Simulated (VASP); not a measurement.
Consider the following.

```yaml
crystal:
  lattice:
    - [0.00000, 3.28757, 3.28757]
    - [3.28757, 0.00000, 3.28757]
    - [3.28757, 3.28757, 0.00000]
  atoms:
    - { symbol: Na, position: [0.25000, 0.25000, 0.25000] }
    - { symbol: Na, position: [0.75000, 0.75000, 0.75000] }
    - { symbol: S, position: [0.00000, 0.00000, 0.00000] }
```

These are r2SCAN meta-GGA, VASP's PBE PAW potentials (set 64) (plane waves; VASP) values and carry that method's errors. Run with 520 eV cut-off, 6×6×6 Γ-centred mesh, Gaussian smearing of 0.050 eV, potentials Na_pv S.

Problem. The job: Na2S (antifluorite), 3 atoms, r2SCAN, static run, 520 eV, 6×6×6 Γ-centred mesh. Roughly how much core time does it take on a busy server core?

Solution. About 5 core-minutes (one run on a shared machine, a rough figure). It had 16 irreducible k-points, 14 bands, up to 1936 plane waves and 30 electronic steps.

The compound is Na2S in the antifluorite structure. This cell is one point of a volume scan, at 1.03 of the reference volume.
